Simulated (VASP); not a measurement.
Method: PBE GGA, VASP's PBE PAW potentials (set 64) (plane waves; VASP).

VASP input:

POSCAR:
```
ZnF2
1
    4.7000000000     0.0000000000     0.0000000000
    0.0000000000     4.7000000000     0.0000000000
    0.0000000000     0.0000000000     3.1300000000
Zn F
2 4
Direct
 -0.0088350000  -0.0026830000  -0.0080340000
  0.4933520000   0.4978790000   0.5058520000
  0.3035400000   0.2996080000   0.0131650000
  0.8064330000   0.1964010000   0.5136830000
  0.2047350000   0.8097980000   0.4886470000
  0.7007750000   0.6989960000  -0.0133140000
```

### INCAR
```
SYSTEM = ZnF2
PREC = Accurate; ENCUT = 400; LREAL = .FALSE.
LASPH = .TRUE.
EDIFF = 1E-6; NELM = 100; ALGO = Normal
LMAXMIX = 4
ISMEAR = -1; SIGMA = 0.01
GGA = PE
ISIF = 2
LWAVE = .FALSE.; LCHARG = .FALSE.
```

**KPOINTS**
```
Automatic
0
G
 5 5 7
```

POTCAR, in this order: Zn F (PBE.64 set). Program: vasp_std.

What VASP printed:

### OUTCAR
```
 ion  position               nearest neighbor table
   1  0.991  0.997  0.992-   6 1.96   4 1.97   3 2.04   5 2.05   5 2.07   4 2.07
   2  0.493  0.498  0.506-   5 2.00   3 2.01   6 2.03   4 2.04   3 2.05   6 2.12
   3  0.304  0.300  0.013-   2 2.01   1 2.04   2 2.05
   4  0.806  0.196  0.514-   1 1.97   2 2.04   1 2.07
   5  0.205  0.810  0.489-   2 2.00   1 2.05   1 2.07
   6  0.701  0.699  0.987-   1 1.96   2 2.03   2 2.12
  LATTYP: Found a simple tetragonal cell.
 ALAT       =     4.7000000000
 C/A-ratio  =     0.6659574468
 Subroutine PRICEL returns:
 Original cell was already a primitive cell.
 Subroutine GETGRP returns: Found  1 space group operations
The static configuration has the point symmetry C_1 .
The dynamic configuration has the point symmetry C_1 .
 Subroutine INISYM returns: Found  1 space group operations
 Subroutine IBZKPT returns following result:
 Found     88 irreducible k-points:

 Following reciprocal coordinates:
            Coordinates               Weight
  0.000000  0.000000  0.000000      1.000000
  0.200000  0.000000  0.000000      2.000000
  0.000000  0.200000  0.000000      2.000000
  0.400000  0.000000  0.000000      2.000000
...
```

File OSZICAR:
```
       N       E                     dE             d eps       ncg     rms          rms(c)
DAV:   1     0.540233645817E+03    0.54023E+03   -0.24026E+04  5495   0.193E+03
DAV:   2     0.304831625763E+02   -0.50975E+03   -0.48823E+03  6079   0.484E+02
DAV:   3    -0.248077693712E+02   -0.55291E+02   -0.55013E+02  6359   0.177E+02
DAV:   4    -0.258004468282E+02   -0.99268E+00   -0.99201E+00  6289   0.260E+01
DAV:   5    -0.258091773304E+02   -0.87305E-02   -0.87301E-02  6359   0.231E+00    0.148E+01
DAV:   6    -0.231242234238E+02    0.26850E+01   -0.75216E+00  9023   0.452E+01    0.918E+00
DAV:   7    -0.232140289512E+02   -0.89806E-01   -0.21219E+00  5540   0.104E+01    0.555E+00
DAV:   8    -0.232371499244E+02   -0.23121E-01   -0.71361E-01  8716   0.199E+01    0.191E+00
DAV:   9    -0.231784128106E+02    0.58737E-01   -0.16776E-01  9237   0.135E+01    0.458E-01
DAV:  10    -0.231795719500E+02   -0.11591E-02   -0.81222E-02  8366   0.532E+00    0.250E-01
DAV:  11    -0.231795963300E+02   -0.24380E-04   -0.12970E-02  7466   0.178E+00    0.901E-02
DAV:  12    -0.231798287054E+02   -0.23238E-03   -0.24771E-03  5722   0.432E-01    0.622E-02
DAV:  13    -0.231797498699E+02    0.78835E-04   -0.34456E-04  6457   0.435E-01    0.897E-03
DAV:  14    -0.231797497156E+02    0.15430E-06   -0.27536E-05  7095   0.193E-01    0.738E-03
DAV:  15    -0.231797500956E+02   -0.37996E-06   -0.14441E-05  7120   0.706E-02    0.515E-03
DAV:  16    -0.231797497914E+02    0.30418E-06   -0.11136E-06  3430   0.137E-02
   1 F= -.23179750E+02 E0= -.23179750E+02  d E =-.167292E-15
```

OUTCAR:
```
------------------------ aborting loop because EDIFF is reached ----------------------------------------
  FORCE on cell =-STRESS in cart. coord.  units (eV):
  Direction    XX          YY          ZZ          XY          YZ          ZX
  --------------------------------------------------------------------------------------
  Total       -1.6392581     -1.5015028     -1.1299420      0.1558780     -0.1061629      0.3817121
  in kB      -37.9855026    -34.7933847    -26.1834377      3.6120636     -2.4600467      8.8451756
  external PRESSURE =     -32.9874417 kB  Pullay stress =       0.0000000 kB
  volume of cell :       69.14
      direct lattice vectors                 reciprocal lattice vectors
     4.700000000  0.000000000  0.000000000     0.212765957  0.000000000  0.000000000
     0.000000000  4.700000000  0.000000000     0.000000000  0.212765957  0.000000000
     0.000000000  0.000000000  3.130000000     0.000000000  0.000000000  0.319488818
 POSITION                                       TOTAL-FORCE (eV/Angst)
 -----------------------------------------------------------------------------------
      4.65848      4.68739      3.10485         0.486339      0.111598      0.337293
      2.31875      2.34003      1.58332         0.170060     -0.023693     -0.096618
      1.42664      1.40816      0.04121        -0.042829      0.010752     -0.123905
      3.79024      0.92308      1.60783        -0.285934      0.322877     -0.395800
      0.96225      3.80605      1.52947        -0.056570     -0.061557      0.043112
      3.29364      3.28528      3.08833        -0.271067     -0.359977      0.235918
 -----------------------------------------------------------------------------------
    total drift:                               -0.000521     -0.005782     -0.000047
  FREE ENERGIE OF THE ION-ELECTRON SYSTEM (eV)
  ---------------------------------------------------
  free  energy   TOTEN  =       -23.1797497914 eV

  energy  without entropy=      -23.1797497914  energy(sigma->0) =      -23.17974979
```
(Selected blocks of OUTCAR.)

At this cut-off the stress carries a Pulay error, which pulls relaxed volumes low.

The structure is a typed ZnF2 crystal (P4_2/mnm). The cell was not relaxed at this level, atoms are displaced from their ideal sites.
